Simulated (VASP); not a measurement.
A convergence study with VASP on ZnSe (zinc blende): one setting is varied, all else stays as given below, so the limit is that of these other settings. ε∞ is the independent-particle value. The Γ-centred mesh is too coarse for its absolute size: it gives too much weight to Γ, where LDA's direct gap is smallest, so every ε∞ here is well too high, and only the trend with the number of bands is of use.

```yaml
crystal:
  lattice:
    - [0.00000, 2.83500, 2.83500]
    - [2.83500, 0.00000, 2.83500]
    - [2.83500, 2.83500, 0.00000]
  atoms:
    - { symbol: Zn, position: [0.00000, 0.00000, 0.00000] }
    - { symbol: Se, position: [0.25000, 0.25000, 0.25000] }
```

The numbers are results of LDA (Ceperley-Alder, Perdew-Zunger), VASP's LDA PAW potentials (set 64) (plane waves; VASP), not measurements. The tightest run used: 550 eV cut-off, 7×7×7 Γ-centred mesh, Gaussian smearing of 0.050 eV, potentials Zn Se.

| setting | mean ε∞ | bands |
|---|---|---|
| NBANDS = 10 | 7.58 | 10 |
| NBANDS = 11 | 8.75 | 11 |
| NBANDS = 13 | 9.53 | 13 |

Q: These are the cheaper rows. Estimate the results at NBANDS = 137, and how far the last row shown lies from them.

A: 
| quantity | tightest run | last row shown is off by |
|---|---|---|
| mean ε∞ | 9.85 | -0.32 |

The compound is ZnSe in the zinc blende structure. The cell was not relaxed at this level.
